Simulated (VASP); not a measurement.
Level of theory: PBE GGA, VASP's PBE PAW potentials (set 64) (plane waves; VASP).

VASP ran on this input.

### POSCAR
```
Ga35N36Si
1
    4.8683178927    -8.4321738171     0.0000000000
    4.8683178927     8.4321738171     0.0000000000
    0.0000000000     0.0000000000    10.5562839806
Ga N Si
35 36 1
Direct
  0.2222220000   0.1111110000   0.2500000000
  0.1111110000   0.2222220000   0.0000000000
  0.2222220000   0.1111110000   0.7500000000
  0.1075820000   0.2211740000   0.4992540000
  0.2161800000   0.4414330000   0.2457970000
  0.1111110000   0.5555560000   0.0000000000
  0.2260990000   0.4435850000   0.7485860000
  0.1102450000   0.5540330000   0.5045960000
  0.2222220000   0.7777780000   0.2500000000
  0.1111110000   0.8888890000   0.0000000000
  0.2222220000   0.7777780000   0.7500000000
  0.1111110000   0.8888890000   0.5000000000
  0.5555560000   0.1111110000   0.2500000000
  0.4444440000   0.2222220000   0.0000000000
  0.5555560000   0.1111110000   0.7500000000
  0.4461440000   0.2185300000   0.4976840000
  0.5575120000   0.4476160000   0.2539430000
  0.4444440000   0.5555560000   0.0000000000
  0.5498240000   0.4400290000   0.7534860000
  0.5602940000   0.7819460000   0.2489580000
  0.4444440000   0.8888890000   0.0000000000
  0.5493940000   0.7740510000   0.7528080000
  0.4446970000   0.8860930000   0.4977150000
  0.8888890000   0.1111110000   0.2500000000
  0.7777780000   0.2222220000   0.0000000000
  0.8888890000   0.1111110000   0.7500000000
  0.7777780000   0.2222220000   0.5000000000
  0.8888890000   0.4444440000   0.2500000000
  0.7777780000   0.5555560000   0.0000000000
  0.8888890000   0.4444440000   0.7500000000
  0.7758290000   0.5530480000   0.4974090000
  0.8888890000   0.7777780000   0.2500000000
  0.7777780000   0.8888890000   0.0000000000
  0.8888890000   0.7777780000   0.7500000000
  0.7772860000   0.8904000000   0.5000870000
  0.2222220000   0.1111110000   0.4385000000
  0.1111110000   0.2222220000   0.1885000000
  0.2222220000   0.1111110000   0.9385000000
  0.1111110000   0.2222220000   0.6885000000
  0.2230530000   0.4445900000   0.4340300000
  0.1111110000   0.5555560000   0.1885000000
  0.2222220000   0.4444440000   0.9385000000
  0.1111110000   0.5555560000   0.6885000000
  0.2222220000   0.7777780000   0.4385000000
  0.1111110000   0.8888890000   0.1885000000
  0.2222220000   0.7777780000   0.9385000000
  0.1111110000   0.8888890000   0.6885000000
  0.5555560000   0.1111110000   0.4385000000
  0.4444440000   0.2222220000   0.1885000000
  0.5555560000   0.1111110000   0.9385000000
  0.4444440000   0.2222220000   0.6885000000
  0.5519610000   0.4441200000   0.4357410000
  0.4444440000   0.5555560000   0.1885000000
  0.5555560000   0.4444440000   0.9385000000
  0.4470490000   0.5578830000   0.6904340000
  0.5553230000   0.7724720000   0.4391340000
  0.4444440000   0.8888890000   0.1885000000
  0.5555560000   0.7777780000   0.9385000000
  0.4444440000   0.8888890000   0.6885000000
  0.8888890000   0.1111110000   0.4385000000
  0.7777780000   0.2222220000   0.1885000000
  0.8888890000   0.1111110000   0.9385000000
  0.7777780000   0.2222220000   0.6885000000
  0.8888890000   0.4444440000   0.4385000000
  0.7777780000   0.5555560000   0.1885000000
  0.8888890000   0.4444440000   0.9385000000
  0.7777780000   0.5555560000   0.6885000000
  0.8888890000   0.7777780000   0.4385000000
  0.7777780000   0.8888890000   0.1885000000
  0.8888890000   0.7777780000   0.9385000000
  0.7777780000   0.8888890000   0.6885000000
  0.4397140000   0.5552520000   0.4992920000
```

**INCAR**
```
ALGO  =  Fast
EDIFF  =  1E-5
EDIFFG  =  -0.03
ENCUT  =  400
GGA  =  PE
IBRION  =  2
ISIF  =  2
ISMEAR  =  0
ISYM  =  0
LASPH  =  .TRUE.
LCHARG  =  .FALSE.
LMAXMIX  =  4
LREAL  =  Auto
LWAVE  =  .TRUE.
NELECT  =  290.0
NELM  =  100
NELMIN  =  4
NSW  =  60
PREC  =  Normal
SIGMA  =  0.05
SYSTEM  =  Ga35N36Si
```

File KPOINTS:
```
Automatic mesh
0
Gamma
1 1 1
0 0 0
```

POTCAR, in this order: Ga N Si (PBE.64 set). Program: vasp_gam.

What VASP printed:

**OSZICAR**
```
...
RMM:  11    -0.432259817454E+03    0.61831E-05   -0.38795E-05   266   0.122E-02
   2 F= -.43225982E+03 E0= -.43225982E+03  d E =-.127436E+01
       N       E                     dE             d eps       ncg     rms          rms(c)
DAV:   1    -0.432265265970E+03   -0.54423E-02   -0.15788E+00   434   0.300E+00    0.322E-01
RMM:   2    -0.432267044710E+03   -0.17787E-02   -0.32589E-02   365   0.362E-01    0.125E-01
RMM:   3    -0.432266880704E+03    0.16401E-03   -0.48019E-03   376   0.136E-01    0.737E-02
RMM:   4    -0.432266829657E+03    0.51046E-04   -0.12198E-03   369   0.649E-02    0.276E-02
RMM:   5    -0.432266850940E+03   -0.21282E-04   -0.27106E-04   392   0.298E-02    0.171E-02
RMM:   6    -0.432266852242E+03   -0.13026E-05   -0.34786E-05   256   0.121E-02
   3 F= -.43226685E+03 E0= -.43226685E+03  d E =-.128139E+01
       N       E                     dE             d eps       ncg     rms          rms(c)
DAV:   1    -0.432394680731E+03   -0.12783E+00   -0.73499E+01   364   0.208E+01    0.245E+00
RMM:   2    -0.432499389546E+03   -0.10471E+00   -0.16021E+00   365   0.250E+00    0.808E-01
RMM:   3    -0.432502204283E+03   -0.28147E-02   -0.23031E-01   372   0.930E-01    0.537E-01
RMM:   4    -0.432498981915E+03    0.32224E-02   -0.44422E-02   369   0.426E-01    0.212E-01
RMM:   5    -0.432499655485E+03   -0.67357E-03   -0.10557E-02   411   0.198E-01    0.111E-01
RMM:   6    -0.432499733697E+03   -0.78212E-04   -0.16715E-03   389   0.803E-02    0.404E-02
RMM:   7    -0.432499745207E+03   -0.11510E-04   -0.36221E-04   377   0.387E-02    0.207E-02
RMM:   8    -0.432499751927E+03   -0.67208E-05   -0.86566E-05   325   0.184E-02
   4 F= -.43249975E+03 E0= -.43249975E+03  d E =-.232900E+00
       N       E                     dE             d eps       ncg     rms          rms(c)
DAV:   1    -0.432500301818E+03   -0.55661E-03   -0.22521E-01   440   0.116E+00    0.124E-01
RMM:   2    -0.432500589637E+03   -0.28782E-03   -0.46090E-03   365   0.133E-01    0.470E-02
RMM:   3    -0.432500584440E+03    0.51970E-05   -0.64194E-04   366   0.498E-02    0.304E-02
RMM:   4    -0.432500580968E+03    0.34728E-05   -0.13966E-04   344   0.231E-02    0.135E-02
RMM:   5    -0.432500582761E+03   -0.17939E-05   -0.23912E-05   238   0.102E-02
   5 F= -.43250058E+03 E0= -.43250058E+03  d E =-.233731E+00
       N       E                     dE             d eps       ncg     rms          rms(c)
DAV:   1    -0.432544225103E+03   -0.43644E-01   -0.72607E+00   376   0.681E+00    0.596E-01
RMM:   2    -0.432553138077E+03   -0.89130E-02   -0.16019E-01   364   0.877E-01    0.287E-01
RMM:   3    -0.432553443498E+03   -0.30542E-03   -0.26838E-02   401   0.322E-01    0.210E-01
RMM:   4    -0.432552616984E+03    0.82651E-03   -0.59382E-03   366   0.158E-01    0.668E-02
RMM:   5    -0.432552585350E+03    0.31634E-04   -0.11277E-03   397   0.694E-02    0.442E-02
RMM:   6    -0.432552582355E+03    0.29954E-05   -0.73964E-04   382   0.429E-02    0.304E-02
RMM:   7    -0.432552562322E+03    0.20033E-04   -0.12176E-04   343   0.231E-02    0.927E-03
RMM:   8    -0.432552567138E+03   -0.48160E-05   -0.47653E-05   276   0.122E-02
   6 F= -.43255257E+03 E0= -.43255257E+03  d E =-.519844E-01
       N       E                     dE             d eps       ncg     rms          rms(c)
DAV:   1    -0.432552813891E+03   -0.25157E-03   -0.48767E-02   424   0.558E-01    0.501E-02
RMM:   2    -0.432552880181E+03   -0.66290E-04   -0.11722E-03   364   0.753E-02    0.242E-02
RMM:   3    -0.432552883974E+03   -0.37934E-05   -0.19649E-04   390   0.277E-02    0.185E-02
RMM:   4    -0.432552877752E+03    0.62226E-05   -0.48106E-05   293   0.141E-02
   7 F= -.43255288E+03 E0= -.43255288E+03  d E =-.522950E-01
       N       E                     dE             d eps       ncg     rms          rms(c)
DAV:   1    -0.432562734456E+03   -0.98505E-02   -0.40546E+00   376   0.508E+00    0.381E-01
RMM:   2    -0.432568173820E+03   -0.54394E-02   -0.70645E-02   364   0.562E-01    0.155E-01
RMM:   3    -0.432568494258E+03   -0.32044E-03   -0.10035E-02   381   0.209E-01    0.113E-01
RMM:   4    -0.432568253113E+03    0.24115E-03   -0.18937E-03   366   0.941E-02    0.372E-02
RMM:   5    -0.432568288852E+03   -0.35740E-04   -0.46172E-04   415   0.429E-02    0.189E-02
RMM:   6    -0.432568291791E+03   -0.29382E-05   -0.66312E-05   321   0.175E-02
   8 F= -.43256829E+03 E0= -.43256829E+03  d E =-.154140E-01
       N       E                     dE             d eps       ncg     rms          rms(c)
DAV:   1    -0.432568504934E+03   -0.21608E-03   -0.12587E-01   424   0.897E-01    0.676E-02
RMM:   2    -0.432568676772E+03   -0.17184E-03   -0.21919E-03   365   0.991E-02    0.275E-02
RMM:   3    -0.432568689923E+03   -0.13151E-04   -0.32636E-04   384   0.374E-02    0.199E-02
RMM:   4    -0.432568683135E+03    0.67883E-05   -0.58836E-05   333   0.167E-02
   9 F= -.43256868E+03 E0= -.43256868E+03  d E =-.158054E-01
       N       E                     dE             d eps       ncg     rms          rms(c)
DAV:   1    -0.432572794813E+03   -0.41049E-02   -0.84205E-01   364   0.233E+00    0.185E-01
RMM:   2    -0.432573940326E+03   -0.11455E-02   -0.15999E-02   364   0.285E-01    0.892E-02
RMM:   3    -0.432574062712E+03   -0.12239E-03   -0.28087E-03   404   0.106E-01    0.635E-02
RMM:   4    -0.432573988949E+03    0.73764E-04   -0.52811E-04   366   0.498E-02    0.203E-02
RMM:   5    -0.432573988268E+03    0.68116E-06   -0.95250E-05   361   0.214E-02
  10 F= -.43257399E+03 E0= -.43257399E+03  d E =-.530513E-02
       N       E                     dE             d eps       ncg     rms          rms(c)
DAV:   1    -0.432574076802E+03   -0.87854E-04   -0.38271E-02   440   0.498E-01    0.416E-02
RMM:   2    -0.432574145592E+03   -0.68790E-04   -0.85711E-04   364   0.676E-02    0.223E-02
RMM:   3    -0.432574149747E+03   -0.41550E-05   -0.13466E-04   354   0.246E-02    0.155E-02
RMM:   4    -0.432574145717E+03    0.40300E-05   -0.32356E-05   251   0.123E-02
  11 F= -.43257415E+03 E0= -.43257415E+03  d E =-.546258E-02
       N       E                     dE             d eps       ncg     rms          rms(c)
DAV:   1    -0.432575278246E+03   -0.11285E-02   -0.41235E-01   364   0.165E+00    0.117E-01
RMM:   2    -0.432575799419E+03   -0.52117E-03   -0.69846E-03   364   0.184E-01    0.503E-02
RMM:   3    -0.432575853428E+03   -0.54009E-04   -0.11343E-03   392   0.698E-02    0.364E-02
RMM:   4    -0.432575829827E+03    0.23601E-04   -0.18957E-04   367   0.302E-02    0.119E-02
RMM:   5    -0.432575832304E+03   -0.24766E-05   -0.44267E-05   266   0.142E-02
  12 F= -.43257583E+03 E0= -.43257583E+03  d E =-.168659E-02
       N       E                     dE             d eps       ncg     rms          rms(c)
DAV:   1    -0.432575849796E+03   -0.19969E-04   -0.79708E-03   440   0.230E-01    0.172E-02
RMM:   2    -0.432575862022E+03   -0.12226E-04   -0.15367E-04   363   0.275E-02    0.783E-03
RMM:   3    -0.432575863214E+03   -0.11921E-05   -0.23824E-05   240   0.106E-02    0.558E-03
RMM:   4    -0.432575862996E+03    0.21815E-06   -0.54100E-06   217   0.487E-03
  13 F= -.43257586E+03 E0= -.43257586E+03  d E =-.171728E-02
       N       E                     dE             d eps       ncg     rms          rms(c)
DAV:   1    -0.432576247196E+03   -0.38398E-03   -0.19371E-01   364   0.113E+00    0.821E-02
RMM:   2    -0.432576522692E+03   -0.27550E-03   -0.35890E-03   364   0.132E-01    0.377E-02
RMM:   3    -0.432576554503E+03   -0.31810E-04   -0.62398E-04   408   0.498E-02    0.283E-02
RMM:   4    -0.432576537262E+03    0.17241E-04   -0.10495E-04   367   0.224E-02    0.861E-03
RMM:   5    -0.432576537275E+03   -0.13162E-07   -0.19106E-05   224   0.998E-03
  14 F= -.43257654E+03 E0= -.43257654E+03  d E =-.674279E-03
```

### OUTCAR
```
------------------------ aborting loop because EDIFF is reached ----------------------------------------
  FORCE on cell =-STRESS in cart. coord.  units (eV):
  Direction    XX          YY          ZZ          XY          YZ          ZX
  --------------------------------------------------------------------------------------
  Total        3.0744434      3.4169155     -2.4760333     -0.0240104     -0.0189124      0.0346489
  in kB        5.6835220      6.3166277     -4.5772805     -0.0443864     -0.0349622      0.0640531
  external PRESSURE =       2.4742897 kB  Pullay stress =       0.0000000 kB
  volume of cell :      866.68
      direct lattice vectors                 reciprocal lattice vectors
     4.868317893 -8.432173817  0.000000000     0.102704879 -0.059296690  0.000000000
     4.868317893  8.432173817  0.000000000     0.102704879  0.059296690  0.000000000
     0.000000000  0.000000000 10.556283981     0.000000000  0.000000000  0.094730305
  FREE ENERGIE OF THE ION-ELECTRON SYSTEM (eV)
  ---------------------------------------------------
  free  energy   TOTEN  =      -432.5765372751 eV

  energy  without entropy=     -432.5765372751  energy(sigma->0) =     -432.57653728

 reached required accuracy - stopping structural energy minimisation
```
(Selected blocks of OUTCAR.)

CONTCAR:
```
Ga35N36Si
   1.00000000000000
     4.8683178927000004   -8.4321738171000007    0.0000000000000000
     4.8683178927000004    8.4321738171000007    0.0000000000000000
     0.0000000000000000    0.0000000000000000   10.5562839805999999
  Ga              N               Si
    35    36     1
Direct
     0.2221238487179494    0.1110086703400847    0.2494797449016047
     0.1116074280819167    0.2230188031524283    0.9998505224311490
     0.2217389641431103    0.1104097877540743    0.7508614387214061
     0.1125537639929140    0.2216876772581416    0.5007239340956990
     0.2248226068693952    0.4457512028059500    0.2506006939451396
     0.1115869132024046    0.5551940049746491    0.9997942725496498
     0.2216445238070922    0.4438808585126111    0.7473627286186385
     0.1124158977547083    0.5570464494044032    0.5010541643129786
     0.2220949512039443    0.7776177697386885    0.2495842138597916
     0.1109750650839167    0.8887175218027462    0.9999284332873641
     0.2217519353625016    0.7776423945598087    0.7508457667081421
     0.1108183975281386    0.8885401631090946    0.5002576939530997
     0.5561158422781025    0.1113332790242794    0.2498601867226975
     0.4446261413625795    0.2229975458445214    0.9998885657365775
     0.5555545507575025    0.1108834888036756    0.7506723191070911
     0.4421938223080241    0.2215492423689032    0.5007857269775183
     0.5539480246476819    0.4456535931298056    0.2505838519964942
     0.4442988581299223    0.5554321709460750    0.9988142220796402
     0.5551775006468637    0.4437553976818175    0.7473947759751829
     0.5542168027787854    0.7750281054263483    0.2506251881280809
     0.4447046047001261    0.8881854761827341    0.0000002296409646
     0.5553203910814792    0.7776577095042506    0.7474486130609775
     0.4422115008801794    0.8863604180617515    0.5008020077877009
     0.8884877435728287    0.1113092241445420    0.2498116164205275
     0.7777335854963160    0.2221873776921142    0.9996569846440420
     0.8885566416817110    0.1109705586799730    0.7506590982579091
     0.7776053057330776    0.2219655563042758    0.5009048834145090
     0.8884712863571436    0.4439290623368304    0.2498446439253948
     0.7766873209075043    0.5551225419023671    0.0000074262857817
     0.8884158473462976    0.4439543476533684    0.7506588066495468
     0.7772611204876348    0.5571133892215129    0.5008375173531212
     0.8888280351935458    0.7777401768022840    0.2496182319403633
     0.7767277795065164    0.8882528993833843    0.9997968588696086
     0.8887774512219979    0.7775155927540491    0.7509120310985044
     0.7773713408900288    0.8865322355571610    0.5010382019763265
     0.2218664674194075    0.1106007845756657    0.4378037238997708
     0.1117877753556009    0.2238626449775369    0.1897539067534789
     0.2222776695029265    0.1113120169134945    0.9390125096205949
     0.1109448881114979    0.2218296195579258    0.6881080262218783
     0.2424204802835898    0.4544123127400830    0.4444515486871869
     0.1117093164154008    0.5545764792884280    0.1896337789574873
     0.2233526817861888    0.4449458817415877    0.9353391954529285
     0.1108560050493722    0.5553616860194047    0.6883268666059791
     0.2218698032985070    0.7773560112139222    0.4379540589595450
     0.1110267934746918    0.8887802868106405    0.1883546824293452
     0.2223758336270713    0.7775603750116699    0.9390243361562621
     0.1106741753880637    0.8884181923728577    0.6885927709051980
     0.5550676750071026    0.1104643674051853    0.4386021600422086
     0.4452955738813189    0.2237801288830183    0.1897047818821145
     0.5549818874575783    0.1107552088627917    0.9388892368608917
     0.4439816724116749    0.2217416890004430    0.6881660697150556
     0.5446924626627385    0.4542191877485273    0.4444729755535498
     0.4443311154983413    0.5554279725055525    0.1863800070828024
     0.5547179653238585    0.4448816817428429    0.9352969718127999
     0.4439897859443866    0.5550790504668572    0.6695773759846000
     0.5448852278609565    0.7565582336272753    0.4443728599511639
     0.4453308924339309    0.8880174919807164    0.1897824334754234
     0.5547978549501713    0.7764192623346345    0.9353668217116148
     0.4440316267822308    0.8884093938596050    0.6881715490668570
     0.8886107944916826    0.1104815757501902    0.4385808315855651
     0.7777445024737627    0.2222423263414708    0.1881314356914828
     0.8890930446176911    0.1108135124269361    0.9388439533613329
     0.7775186106287253    0.2219621191407290    0.6889572280222446
     0.8885356154693957    0.4443906345997006    0.4386045040241808
     0.7758687688382212    0.5546233652142160    0.1897554349759988
     0.8889640343823444    0.4449018822122219    0.9388965943559000
     0.7773795164561911    0.5553725233211790    0.6882160260311194
     0.8885885233361401    0.7774492493613149    0.4379631798503361
     0.7759768156362550    0.8879973168316875    0.1896836233473778
     0.8883490439692030    0.7774435962164362    0.9391190061454650
     0.7773783413836142    0.8884054447402918    0.6883348882160306
     0.4439309646763113    0.5550128013842553    0.4997630511709445
```

File OUTCAR:
```
 val. band max:        4.2540580938   @ k =   0.0000   0.0000   0.0000

 cond. band min:       6.3413299439   @ k =   0.0000   0.0000   0.0000


 Fermi energy:         4.5353130846

 k-point     1 :       0.0000    0.0000    0.0000
  band No.  band energies     occupation
      1     -13.0141      2.00000
      2     -12.2975      2.00000
      3     -11.9325      2.00000
      4     -11.7572      2.00000
      5     -11.6085      2.00000
      6     -11.6071      2.00000
      7     -11.4718      2.00000
      8     -11.4707      2.00000
      9     -11.4496      2.00000
     10     -11.0882      2.00000
     11     -11.0797      2.00000
     12     -11.0119      2.00000
     13     -11.0100      2.00000
     14     -10.8280      2.00000
     15     -10.8274      2.00000
     16     -10.8059      2.00000
     17     -10.8051      2.00000
     18     -10.7988      2.00000
     19     -10.7977      2.00000
     20     -10.7933      2.00000
     21     -10.7684      2.00000
     22     -10.6438      2.00000
     23     -10.3344      2.00000
     24     -10.3329      2.00000
     25     -10.2631      2.00000
     26     -10.1154      2.00000
     27     -10.0623      2.00000
     28     -10.0605      2.00000
     29     -10.0430      2.00000
     30     -10.0335      2.00000
     31     -10.0320      2.00000
     32      -9.9942      2.00000
     33      -9.9931      2.00000
     34      -9.9399      2.00000
     35      -9.9387      2.00000
     36      -9.9160      2.00000
     37      -4.2807      2.00000
     38      -3.9244      2.00000
     39      -3.2655      2.00000
     40      -3.2651      2.00000
     41      -3.1725      2.00000
     42      -3.1535      2.00000
     43      -3.0467      2.00000
     44      -3.0465      2.00000
     45      -2.9887      2.00000
     46      -2.9874      2.00000
     47      -2.9447      2.00000
     48      -2.8892      2.00000
     49      -2.8883      2.00000
     50      -2.7950      2.00000
     51      -2.7794      2.00000
...
```

At this cut-off the stress carries a Pulay error, which pulls relaxed volumes low. The cell is charged, with a uniform compensating background. The supercell is sampled at Γ alone, which is coarse: total energies, pressure and levels can be off, energies of defects by several tenths of an eV.

The cell is a supercell with a defect, built from GaN (wurtzite): Si_Ga, charge -1. Si is a shallow donor here, and the two electrons beyond a filled valence band sit at the bottom of the conduction band, at 4.25 eV. VASP labels this highest filled level the valence band maximum, but the host's valence band ends at 2.70 eV, so the two printed edges don't give GaN's band gap, and the run shows no deep acceptor level of Si. The run is not spin-polarised, so no state with unpaired spins was tried.
